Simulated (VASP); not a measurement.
# A VASP study of Ba2Be (AM05): structure first, properties next, part 2 of 5

What structure does Ba2Be take at this level, and what are its properties? The cell is invented: other elements were put on sites of a known structure type. It may not be a known or stable phase. The atoms of the start are displaced at random from the sites of a P6/mmm cell.

VASP 6.6.1, plane waves and PAW; the level of theory is named at each step.

Still holding for the runs below: The k-mesh is coarse for a metal.

So far. Step 2 (Rough relaxation of the start cell): It ends with a largest force of 0.014 eV/Å and a pressure of 0.02 GPa.

### 3. Full relaxation (AM05)

Level of this step: AM05; plane waves and PAW (Ba_sv, Be); invented cell (VASP).

Properties are meant for the cell that this level of theory prefers, so cell and atoms are relaxed first (ISIF = 3) until forces and stress are small; EDIFFG sets the threshold.

File INCAR:

```
SYSTEM = Ba2Be
PREC = Accurate
ENCUT = 400
EDIFF = 1E-06
NELM = 100
ISMEAR = -1
SIGMA = 0.05
LREAL = .FALSE.
ALGO = Normal
GGA = AM
NBANDS = 17
LORBIT = 11
LWAVE = .FALSE.
LCHARG = .FALSE.
IBRION = 2
NSW = 60
ISIF = 3
EDIFFG = -0.01
```

File POSCAR:

```
Ba2Be
1.0
    5.0283778000     -2.9047582000      0.0000000000
    5.0283778000      2.9047582000      0.0000000000
   -0.0004018300      0.0000000000      3.5539411800
Ba Be
2 1
Direct
    0.3306569580      0.3306569580      0.5015880830
    0.6641765200      0.6641765200      0.5009923060
    0.9993741570      0.9993741570      0.9980906100
```

File KPOINTS:

```
Automatic mesh
0
Gamma
5 5 8
0 0 0
```

The projector-augmented-wave data sets are Ba_sv and Be (PBE family, release 64).

The cell reached was symmetrised within 0.01 Å before this step, which raises the operations from 1 to 2, which the run then keeps.

Command:

```sh
mpirun -np 1 vasp_std
```

Log:

```text
[banner, memory and clock lines left out]
running    1 mpi-ranks, on    1 nodes
 distrk:  each k-point on    1 cores,    1 groups
 distr:  one band on    1 cores,    1 groups

 POSCAR found type information on POSCAR BaBe
 POSCAR found :  2 types and       3 ions
 [... a notice as in an earlier step ...]

 LDA part: xc-table for (Slater+PW92), standard interpolation
 POSCAR, INCAR and KPOINTS ok, starting setup
 FFT: planning ... GRIDC
 FFT: planning ... GRID_SOFT
 FFT: planning ... GRID
 WAVECAR not read
 entering main loop
       N       E                     dE             d eps       ncg     rms          rms(c)
DAV:   1     0.132264312568E+03    0.13226E+03   -0.84694E+03  2142   0.896E+02
DAV:   2     0.309919235966E+01   -0.12917E+03   -0.12629E+03  3093   0.194E+02
DAV:   3    -0.541498482033E+01   -0.85142E+01   -0.84425E+01  3078   0.545E+01
DAV:   4    -0.568545069386E+01   -0.27047E+00   -0.27000E+00  3175   0.727E+00
DAV:   5    -0.568805286421E+01   -0.26022E-02   -0.26019E-02  3081   0.710E-01    0.537E+00
DAV:   6    -0.561307829298E+01    0.74975E-01   -0.11343E-01  2822   0.173E+00    0.297E+00
DAV:   7    -0.558457530366E+01    0.28503E-01   -0.85001E-02  3146   0.189E+00    0.318E-01
DAV:   8    -0.558421880785E+01    0.35650E-03   -0.53296E-03  2975   0.313E-01    0.897E-02
DAV:   9    -0.558425276846E+01   -0.33961E-04   -0.46383E-04  2969   0.131E-01    0.159E-02
DAV:  10    -0.558424039118E+01    0.12377E-04   -0.85648E-05  2760   0.246E-02    0.454E-03
DAV:  11    -0.558423964530E+01    0.74587E-06   -0.52055E-06  2635   0.110E-02
   1 F= -.55842396E+01 E0= -.55645255E+01  d E =-.558424E+01
 curvature:   0.00 expect dE= 0.000E+00 dE for cont linesearch  0.000E+00
 trial: gam= 0.00000 g(F)=  0.144E-04 g(S)=  0.105E-01 ort = 0.000E+00 (trialstep = 0.100E+01)
 search vector abs. value=  0.105E-01
 bond charge predicted
       N       E                     dE             d eps       ncg     rms          rms(c)
DAV:   1    -0.564885122844E+01   -0.64611E-01   -0.16500E+00  2223   0.856E+00    0.116E+00
DAV:   2    -0.560537730002E+01    0.43474E-01   -0.11419E-01  2545   0.219E+00    0.553E-01
DAV:   3    -0.559153257437E+01    0.13845E-01   -0.73557E-02  3284   0.154E+00    0.162E-01
DAV:   4    -0.559165071872E+01   -0.11814E-03   -0.38993E-03  2804   0.303E-01    0.758E-02
DAV:   5    -0.559189625097E+01   -0.24553E-03   -0.31851E-04  3587   0.109E-01    0.486E-02
DAV:   6    -0.559200208759E+01   -0.10584E-03   -0.62972E-05  3307   0.389E-02    0.159E-02
DAV:   7    -0.559200942656E+01   -0.73390E-05   -0.22329E-05  2776   0.232E-02    0.399E-03
DAV:   8    -0.559200914556E+01    0.28100E-06   -0.62373E-07  1628   0.436E-03
   2 F= -.55920091E+01 E0= -.55730088E+01  d E =-.776950E-02
[... from here on, the cycles between the ionic steps are left out ...]
   3 F= -.55939621E+01 E0= -.55754273E+01  d E =-.972245E-02
   4 F= -.55939635E+01 E0= -.55754481E+01  d E =-.972386E-02
   5 F= -.55939579E+01 E0= -.55754619E+01  d E =-.971822E-02
   6 F= -.55942099E+01 E0= -.55759225E+01  d E =-.251987E-03
   7 F= -.55942830E+01 E0= -.55761413E+01  d E =-.325096E-03
   8 F= -.55942924E+01 E0= -.55762161E+01  d E =-.334550E-03
   9 F= -.55942922E+01 E0= -.55762359E+01  d E =-.334316E-03
  10 F= -.55942925E+01 E0= -.55762273E+01  d E =-.334604E-03
  11 F= -.55943182E+01 E0= -.55762383E+01  d E =-.257049E-04
  12 F= -.55943306E+01 E0= -.55762007E+01  d E =-.381445E-04
  13 F= -.55943351E+01 E0= -.55762208E+01  d E =-.426337E-04
 curvature:  -1.76 expect dE=-0.729E-04 dE for cont linesearch -0.136E-05
 ZBRENT: interpolating
 opt :   3.2118  next Energy=    -5.594337 (dE=-0.450E-04)
 bond charge predicted
       N       E                     dE             d eps       ncg     rms          rms(c)
DAV:   1    -0.559437011121E+01   -0.35861E-04   -0.14233E-03  2163   0.246E-01    0.294E-02
DAV:   2    -0.559434160725E+01    0.28504E-04   -0.93604E-05  2648   0.620E-02    0.138E-02
DAV:   3    -0.559433313315E+01    0.84741E-05   -0.45009E-05  3236   0.381E-02    0.408E-03
DAV:   4    -0.559433363896E+01   -0.50581E-06   -0.20471E-06  2159   0.655E-03
  14 F= -.55943336E+01 E0= -.55762306E+01  d E =-.411704E-04
 curvature:  -3.01 expect dE=-0.698E-04 dE for cont linesearch -0.678E-06
 trial: gam= 0.92934 g(F)=  0.806E-05 g(S)=  0.151E-04 ort = 0.225E-05 (trialstep = 0.852E+00)
 search vector abs. value=  0.469E-04
 reached required accuracy - stopping structural energy minimisation
```

It took 11 min on 1 MPI rank of AMD EPYC 7R43, shared host; peak memory 0.21 GiB.

Parts of OUTCAR (step 3):

```text
  LATTYP: Found a base centered monoclinic cell.
 ALAT       =    10.0567556000
 B/A-ratio  =     0.5776730221
 C/A-ratio  =     0.3533884430
 COS(beta)  =    -0.0001130660

 Subroutine GETGRP returns: Found  2 space group operations
 (whereof  2 operations were pure point group operations)

The static configuration has the point symmetry C_1h.

 Found     63 irreducible k-points:

   k-points           NKPTS =     63   k-points in BZ     NKDIM =     63   number of bands    NBANDS=     17

   dimension x,y,z NGX =    40 NGY =   40 NGZ =   24
   dimension x,y,z NGXF=    80 NGYF=   80 NGZF=   48

   ENCUT  =  400.0 eV  29.40 Ry    5.42 a.u.   9.47  9.47  5.80*2*pi/ulx,y,z

   NELECT =      22.0000    total number of electrons

 E-fermi :   2.7576

 k-point     1 :       0.0000    0.0000    0.0000
  band No.  band energies     occupation
    ...
      8      -9.8076      2.00000
      9      -1.1262      2.00000
     10       2.4033      1.99833
     11       2.6101      1.90042
     12       2.6262      1.86513
     13       4.1378      0.00000
     14       5.6322      0.00000
     15       5.6465      0.00000
     16       6.1635      0.00000
     17       6.9668      0.00000

 k-point     2 :       0.2000    0.0000    0.0000
  band No.  band energies     occupation
    ...
      8      -9.8461      2.00000
      9      -0.8003      2.00000
     10       1.8166      2.00000
     11       2.6223      1.87460
     12       2.7054      1.47879
     13       3.8071      0.00000
     14       5.3335      0.00000
     15       5.4149      0.00000
     16       6.8313      0.00000
     17       6.9246      0.00000

  Total       -0.0267437     -0.0121278     -0.0089129      0.0000000      0.0000000      0.0001172
  in kB       -0.4292563     -0.1946606     -0.1430589      0.0000000      0.0000000      0.0018818
  external PRESSURE =      -0.2556586 kB  Pullay stress =       0.0000000 kB

  energy-cutoff  :      400.00
  volume of cell :       99.82
      direct lattice vectors                 reciprocal lattice vectors
     4.976551755 -2.879016575  0.000065908     0.100471174 -0.173670414  0.000010140
     4.976551755  2.879016575  0.000065908     0.100471174  0.173670414  0.000010140
    -0.000351582  0.000000000  3.483475755    -0.000003802  0.000000000  0.287069602

 POSITION                                       TOTAL-FORCE (eV/Angst)
 -----------------------------------------------------------------------------------
      3.29201      0.00000      1.74573         0.000697      0.000000     -0.002041
      6.61253      0.00000      1.74297         0.006915      0.000000     -0.004199
      9.94331      0.00000      3.48085        -0.007612      0.000000      0.006240
 -----------------------------------------------------------------------------------
    total drift:                               -0.000121     -0.000000     -0.000046

  FREE ENERGIE OF THE ION-ELECTRON SYSTEM (eV)
  ---------------------------------------------------
  free  energy   TOTEN  =        -5.5943336390 eV

  energy  without entropy=       -5.5581275919  energy(sigma->0) =       -5.57623062

 total charge
# of ion       s       p       d       tot
------------------------------------------
    1        2.034   5.523   0.530   8.087
    2        2.034   5.523   0.530   8.087
    3        0.379   0.309   0.000   0.687
--------------------------------------------------
tot          4.446  11.355   1.061  16.862

[... 1 part as in an earlier step ...]

[... 7 further parts left out ...]
```

CONTCAR:

```
Ba2Be
   1.00000000000000
     4.9765517552972840   -2.8790165753610442    0.0000659078511571
     4.9765517552972840    2.8790165753610442    0.0000659078511571
    -0.0003515817060552    0.0000000000000000    3.4834757554297191
  Ba              Be
     2     1
Direct
     0.3307702992304206    0.3307702992304206    0.5011338009598247
     0.6643860565389001    0.6643860565389001    0.5003290678689256
     0.9990512792306740    0.9990512792306740    0.9992081301712501
```

The run keeps the 2 symmetry operations of its start, so it cannot find a distortion of lower symmetry.

The steps of the relaxation:

| step | energy less that of the first step (eV) | largest force (eV/Å) | pressure (GPa) | volume (Å³) |
| --- | --- | --- | --- | --- |
| 1 | 0.0000 | 0.0139 | -0.71 | 103.82 |
| 2 | -0.0078 | 0.0145 | -0.33 | 101.53 |
| 3 | -0.0097 | 0.0150 | 0.00 | 99.80 |
| 4 | -0.0097 | 0.0150 | 0.01 | 99.72 |
| 5 | -0.0097 | 0.0150 | 0.03 | 99.64 |
| 6 | -0.0100 | 0.0138 | 0.03 | 99.63 |
| 7 | -0.0100 | 0.0130 | 0.02 | 99.63 |
| 8 | -0.0101 | 0.0126 | 0.02 | 99.62 |
| 9 | -0.0101 | 0.0125 | 0.02 | 99.62 |
| 10 | -0.0101 | 0.0126 | 0.02 | 99.62 |
| 11 | -0.0101 | 0.0113 | 0.01 | 99.71 |
| 12 | -0.0101 | 0.0079 | -0.05 | 99.97 |
| 13 | -0.0101 | 0.0091 | -0.04 | 99.88 |
| 14 | -0.0101 | 0.0098 | -0.03 | 99.82 |

| cell as run | before | after | change |
| --- | --- | --- | --- |
| a (Å) | 5.807 | 5.749 | -1.0 % |
| b (Å) | 5.807 | 5.749 | -1.0 % |
| c (Å) | 3.554 | 3.483 | -2.0 % |
| γ (°) | 60.03 | 60.10 | +0.1 % |
| volume (Å³/atom) | 34.61 | 33.27 | -3.9 % |

Final coordinates:

```xyz
3
Lattice="4.9766 -2.8790 0.0001 4.9766 2.8790 0.0001 -0.0004 0.0000 3.4835" Properties=species:S:1:pos:R:3 pbc="T T T"
Ba    3.2920    0.0000    1.7457
Ba    6.6125    0.0000    1.7430
Be    9.9433    0.0000    3.4808
```

Numbers from this step:

| Item | Value |
| --- | --- |
| irreducible k-points | 63 |
| symmetry operations | 2 |
| free energy (TOTEN) | -5.594 eV |
| energy at zero smearing | -5.576 eV |
| Fermi energy | 2.758 eV |
| pressure | -0.02557 GPa |
| SCF cycles over all ionic steps | 74 |

It ends with a largest force of 0.010 eV/Å and a pressure of -0.03 GPa.

### 4. Second relaxation

The basis stayed that of the start cell while the cell moved. A rerun from the cell reached resets it; the error of the finite cutoff stays. The mesh changes with the cell too.

INCAR is that of step 3.

File POSCAR:

```
Ba2Be
1.0
    4.9765517553     -2.8790165754      0.0000659079
    4.9765517553      2.8790165754      0.0000659079
   -0.0003515817      0.0000000000      3.4834757554
Ba Be
2 1
Direct
    0.3307702992      0.3307702992      0.5011338010
    0.6643860565      0.6643860565      0.5003290679
    0.9990512792      0.9990512792      0.9992081302
```

File KPOINTS:

```
Automatic mesh
0
Gamma
6 6 8
0 0 0
```

Command:

```sh
mpirun -np 1 vasp_std
```

Log:

```text
[... set-up lines as in an earlier step ...]
 entering main loop
       N       E                     dE             d eps       ncg     rms          rms(c)
DAV:   1     0.132162442943E+03    0.13216E+03   -0.85048E+03  3026   0.901E+02
DAV:   2     0.289224053974E+01   -0.12927E+03   -0.12656E+03  4382   0.195E+02
DAV:   3    -0.545943195847E+01   -0.83517E+01   -0.82439E+01  4302   0.541E+01
DAV:   4    -0.570546973112E+01   -0.24604E+00   -0.24559E+00  4472   0.714E+00
DAV:   5    -0.570849963524E+01   -0.30299E-02   -0.30294E-02  4309   0.761E-01    0.582E+00
DAV:   6    -0.562258282128E+01    0.85917E-01   -0.11978E-01  3943   0.181E+00    0.323E+00
DAV:   7    -0.558894760233E+01    0.33635E-01   -0.96175E-02  4314   0.199E+00    0.302E-01
DAV:   8    -0.558857160476E+01    0.37600E-03   -0.59110E-03  4230   0.320E-01    0.964E-02
DAV:   9    -0.558858533281E+01   -0.13728E-04   -0.42620E-04  4156   0.129E-01    0.156E-02
DAV:  10    -0.558857566702E+01    0.96658E-05   -0.67662E-05  4034   0.229E-02    0.441E-03
DAV:  11    -0.558857488261E+01    0.78442E-06   -0.40702E-06  3416   0.102E-02
   1 F= -.55885749E+01 E0= -.55690241E+01  d E =-.558857E+01
 curvature:   0.00 expect dE= 0.000E+00 dE for cont linesearch  0.000E+00
 trial: gam= 0.00000 g(F)=  0.830E-05 g(S)=  0.165E-04 ort = 0.000E+00 (trialstep = 0.100E+01)
 search vector abs. value=  0.248E-04
 reached required accuracy - stopping structural energy minimisation
```

Wall time 2.5 min (1 MPI rank); peak memory 0.21 GiB.

Parts of OUTCAR (step 4):

```text
  LATTYP: Found a base centered monoclinic cell.
 ALAT       =     9.9531035115
 B/A-ratio  =     0.5785163536
 C/A-ratio  =     0.3499889024
 COS(beta)  =    -0.0000876847

The static configuration has the point symmetry C_1h.

 Found     89 irreducible k-points:

   k-points           NKPTS =     89   k-points in BZ     NKDIM =     89   number of bands    NBANDS=     17

   ENCUT  =  400.0 eV  29.40 Ry    5.42 a.u.   9.38  9.38  5.68*2*pi/ulx,y,z

   NELECT =      22.0000    total number of electrons

 E-fermi :   2.7583

 k-point     1 :       0.0000    0.0000    0.0000
  band No.  band energies     occupation
    ...
      8      -9.8093      2.00000
      9      -1.1248      2.00000
     10       2.4027      1.99837
     11       2.6109      1.90035
     12       2.6271      1.86493
     13       4.1371      0.00000
     14       5.6302      0.00000
     15       5.6446      0.00000
     16       6.1633      0.00000
     17       6.9656      0.00000

 k-point     2 :       0.1667   -0.0000    0.0000
  band No.  band energies     occupation
    ...
      8      -9.8365      2.00000
      9      -0.8897      2.00000
     10       1.9665      2.00000
     11       2.6237      1.87315
     12       2.6506      1.79225
     13       3.9023      0.00000
     14       5.4368      0.00000
     15       5.4665      0.00000
     16       6.8335      0.00000
     17       6.9372      0.00000

  Total        0.0026951      0.0229576     -0.0221886      0.0000000      0.0000000      0.0002106
  in kB        0.0432577      0.3684872     -0.3561441      0.0000000      0.0000000      0.0033795
  external PRESSURE =       0.0185336 kB  Pullay stress =       0.0000000 kB

 POSITION                                       TOTAL-FORCE (eV/Angst)
 -----------------------------------------------------------------------------------
      3.29201      0.00000      1.74573         0.000305      0.000000     -0.001648
      6.61253      0.00000      1.74297         0.007223      0.000000     -0.004610
      9.94331      0.00000      3.48085        -0.007528      0.000000      0.006258
 -----------------------------------------------------------------------------------
    total drift:                               -0.000376     -0.000000     -0.000033

  FREE ENERGIE OF THE ION-ELECTRON SYSTEM (eV)
  ---------------------------------------------------
  free  energy   TOTEN  =        -5.5885748826 eV

  energy  without entropy=       -5.5494732320  energy(sigma->0) =       -5.56902406

 total charge
# of ion       s       p       d       tot
------------------------------------------
    1        2.034   5.524   0.529   8.087
    2        2.034   5.524   0.529   8.087
    3        0.377   0.310   0.000   0.687
--------------------------------------------------
tot          4.445  11.357   1.059  16.860

[... 4 parts as in an earlier step ...]

[... 7 further parts left out ...]
```

Little changed from the start: no atom moved by 0.005 Å and no cell edge by 0.1 %.

Numbers from this step:

* irreducible k-points: 89
* free energy (TOTEN): -5.589 eV
* energy at zero smearing: -5.569 eV
* pressure: 0.001853 GPa
* SCF cycles over all ionic steps: 11

It ends with a largest force of 0.010 eV/Å and a pressure of 0.00 GPa. The volume moved by under 0.01 %: the run met its threshold at the first step.

### 5. Single point with fields (AM05)

A single point on the relaxed cell gives a clean self-consistent state, with density, ELF and potential written out.

INCAR, as its differences from that of step 4:

```diff
@@ -13,6 +13,5 @@
 LWAVE = .FALSE.
-LCHARG = .FALSE.
-IBRION = 2
-NSW = 60
-ISIF = 3
-EDIFFG = -0.01
+LCHARG = .TRUE.
+ISIF = 2
+LELF = .TRUE.
+LVHAR = .TRUE.
```

POSCAR is that of step 4.

KPOINTS is that of step 4.

Command:

```sh
mpirun -np 1 vasp_std
```

Log:

```text
[... set-up lines as in an earlier step ...]
 entering main loop
       N       E                     dE             d eps       ncg     rms          rms(c)
[... 11 cycles as in an earlier step ...]
   1 F= -.55885749E+01 E0= -.55690241E+01  d E =-.391017E-01
```

It took 2.1 min on 1 MPI rank; peak memory 0.21 GiB.

Parts of OUTCAR (step 5):

```text
   NELECT =      22.0000    total number of electrons

 E-fermi :   2.7583

[... 20 parts as in an earlier step ...]

[... 2 further parts left out ...]
```

Numbers from this step:

* SCF cycles: 11

Valence electrons inside each PAW sphere by angular momentum. Sphere charges, by row:

| atom | s (e) | p (e) | d (e) | tot (e) |
| --- | --- | --- | --- | --- |
| Ba1 | 2.034 | 5.524 | 0.529 | 8.087 |
| Ba2 | 2.034 | 5.524 | 0.529 | 8.087 |
| Be3 | 0.377 | 0.31 | 0 | 0.687 |

Electrostatic potential energy in the ab plane of the cell as run, not the conventional one, at fractional z = 0.500, with atoms of Ba within 0.2 Å of it. With pseudopotentials it is smooth inside the atoms' cores, unlike the true potential.

Values in eV, 16 rows by 16 columns, each cell a mean:
```
  4   4   4   3   2   0  -2  -5  -6  -5  -3   0   2   3   4   4
  4   4   4   3   2   0  -3  -8 -10 -10  -8  -5  -1   2   3   4
  4   4   4   3   2   0  -5 -10 -14 -17 -16 -11  -6  -1   2   3
  3   3   3   3   2   0  -5 -11 -18 -24 -24 -20 -13  -6  -1   2
  1   1   1   1   1   0  -3 -10 -18 -26 -29 -27 -20 -11  -5   0
 -1  -1  -2  -2  -1  -1  -2  -7 -14 -22 -28 -29 -24 -16  -8  -3
 -3  -4  -7  -8  -7  -5  -4  -5  -9 -15 -22 -26 -24 -17 -10  -5
 -4  -7 -11 -14 -14 -12  -8  -5  -6  -9 -14 -18 -18 -14 -10  -6
 -4  -8 -13 -19 -22 -20 -15  -9  -5  -5  -7 -10 -11 -10  -8  -5
 -3  -7 -13 -21 -27 -28 -23 -15  -8  -4  -2  -3  -5  -5  -3  -2
 -1  -4 -10 -18 -27 -29 -28 -20 -12  -5  -1   0   0   0   0   0
  1  -1  -6 -12 -21 -27 -27 -22 -14  -7  -1   1   2   2   2   2
  3   2  -1  -6 -12 -18 -21 -19 -14  -8  -2   1   3   3   3   3
  4   3   2  -1  -6 -10 -13 -13 -11  -7  -2   1   3   4   4   4
  4   4   3   2  -1  -4  -7  -8  -7  -4  -1   1   3   4   4   4
  4   4   4   3   1  -1  -3  -4  -4  -3  -1   1   3   4   4   4
```
Columns run along a (5.7 Å; values clipped at the 3rd and 97th percentile), rows up along b (5.7 Å). Atoms in or near the plane, at fractional coordinates: Ba at (0.33, 0.33), Ba at (0.66, 0.66).

Valence density in the ab plane of the cell as run, not the conventional one, at fractional z = 0.500, with atoms of Ba within 0.2 Å of it. It is the smooth field of the valence electrons, not physical close to the nuclei.

Ten even steps from '0' (0.1 e/Å³) to '9' (1.3 e/Å³), each cell a mean:
```
0000000000000000
0000000133210000
0000001378741000
0000001489995100
0000000388479410
0000000169549720
0012110027989830
0146642002688730
0269997300134310
0169769720001100
0038726941000000
0015977961000000
0001589962000000
0000136641000000
0000001210000000
0000000000000000
```
Columns run along a (5.7 Å), rows up along b (5.7 Å). Atoms in or near the plane, at fractional coordinates: Ba at (0.33, 0.33), Ba at (0.66, 0.66).

ELF in the ab plane of the cell as run, not the conventional one, at fractional z = 0.500, with atoms of Ba within 0.2 Å of it. It is the smooth field of the valence electrons, not physical close to the nuclei.

Ten even steps from '_' (0.05) to '@' (0.87), each cell a mean:
```
++++==--..____......____..::==++
======--..__..++##%%**::__..--==
======--..__::##@@@@@@%%==....::
::::::::..__::%%@@@@@@@@%%==__..
____________..##@@%%**%%@@%%::__
______..______==@@@@##**@@@@**__
__::==++++--__..**@@@@%%@@@@%%..
__==%%@@@@%%++....**@@@@@@@@##..
__++@@@@@@@@@@**....==##%%##++..
__==@@@@%%##@@@@++____..::::..__
__::##@@%%++##@@%%--____________
____--%%@@%%%%@@@@++____........
::....==%%@@@@@@@@++..__::------
==--....--##@@@@%%==____::======
++==--..__::==++==::____::====++
++++==::________________::====++
```
Columns run along a (5.7 Å), rows up along b (5.7 Å). Atoms in or near the plane, at fractional coordinates: Ba at (0.33, 0.33), Ba at (0.66, 0.66).

In this run the pressure is 0.00 GPa, small enough to go on.

(Continued in part 3 of 5.)

[Lines on the potential files, build, host, timing and source positions are cut from VASP's logs without a mark.]

[Logs are printed without paths, hosts, clocks, repeated set-up lines and the standing remarks that a program may print on its own settings, such as how far it seeks lower states.]

[Hosts, paths, dates, database ids (printed as entryN), source tags and the programs' standing remarks are cut or masked in the printed files.]

[A measured line is paired with the nearest computed mode of its activity, which favours agreement.]

[In band tables of VASP the shares of atoms and orbitals are scaled to a sum of 1 inside the atoms' spheres.]
